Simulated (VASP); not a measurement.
```
Cu2LiP2
1.0
   -1.92541     1.92541     4.73259
    1.92541    -1.92541     4.73259
    1.92541     1.92541    -4.73259
Li Cu P
1 2 2
Cartesian
  0.00000   0.00000   0.00000
  0.00000   1.92541   2.36630
  1.92541   0.00000   2.36630
  0.00000   0.00000   5.79894
  0.00000   0.00000   3.66624
```

All values below come from PBE GGA, VASP's PBE PAW potentials (set 64) (plane waves; VASP). Settings: 520 eV cut-off, 10×10×10 Γ-centred mesh, first-order Methfessel-Paxton smearing of 0.050 eV, potentials Li_sv Cu P.

Task: What does the run give for the energy per atom (σ→0), pressure?

Result: 
energy per atom (σ→0): -420.2 kJ/mol of atoms
pressure: 3.12 GPa

The structure comes from a computed database's Cu2LiP2 entry (I4/mmm); how it stands against other phases isn't given here. The cell was not relaxed at this level. The run is one of a series of settings (SIGMA = 0.05 against the base run), some of them coarse on purpose. The electron count is odd and the run is not spin-polarised, which forces a metal.
